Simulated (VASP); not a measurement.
OSZICAR of a VASP run on SiTe2 (space group P-3m1):

**OSZICAR**
```
       N       E                     dE             d eps       ncg     rms          rms(c)
DAV:   1     0.463478500629E+02    0.46348E+02   -0.46022E+03   840   0.769E+02
DAV:   2    -0.107461915526E+02   -0.57094E+02   -0.53433E+02  1128   0.131E+02
DAV:   3    -0.141664208352E+02   -0.34202E+01   -0.33542E+01  1072   0.359E+01
DAV:   4    -0.142424270537E+02   -0.76006E-01   -0.75812E-01  1116   0.641E+00
DAV:   5    -0.142437978827E+02   -0.13708E-02   -0.13705E-02  1064   0.808E-01    0.894E+00
DAV:   6    -0.142424221423E+02    0.13757E-02   -0.92194E-02   936   0.185E+00    0.483E+00
DAV:   7    -0.142342170686E+02    0.82051E-02   -0.35936E-02   956   0.133E+00    0.931E-01
DAV:   8    -0.142339451915E+02    0.27188E-03   -0.46973E-03  1016   0.510E-01    0.476E-01
DAV:   9    -0.142339775850E+02   -0.32394E-04   -0.50510E-04  1032   0.154E-01    0.147E-01
DAV:  10    -0.142339644296E+02    0.13155E-04   -0.36448E-05  1024   0.466E-02    0.254E-02
DAV:  11    -0.142339673859E+02   -0.29563E-05   -0.15879E-05  1068   0.263E-02    0.304E-02
DAV:  12    -0.142339673030E+02    0.82967E-07   -0.85894E-07   556   0.714E-03
   1 F= -.14233967E+02 E0= -.14232663E+02  d E =-.260917E-02
```

Which electronic solver shows in the log?

It is blocked Davidson (ALGO = Normal, or the opening steps of other solvers). The INCAR had ALGO = Normal.

Can the final energy be trusted as converged?

The calculation finished and met its thresholds. It stopped with EDIFF = 1E-6, NELM = 100 (PBE GGA, plane waves, VASP's PBE PAW potentials (set 64)). The cell is charged, with a uniform compensating background.

The structure comes from a computed database's SiTe2 entry (P-3m1); how it stands against other phases isn't given here. The cell was not relaxed at this level. The run is one of a series of settings (ISMEAR = 0, NELECT = 15.5, SIGMA = 0.05 against the base run), some of them coarse on purpose.
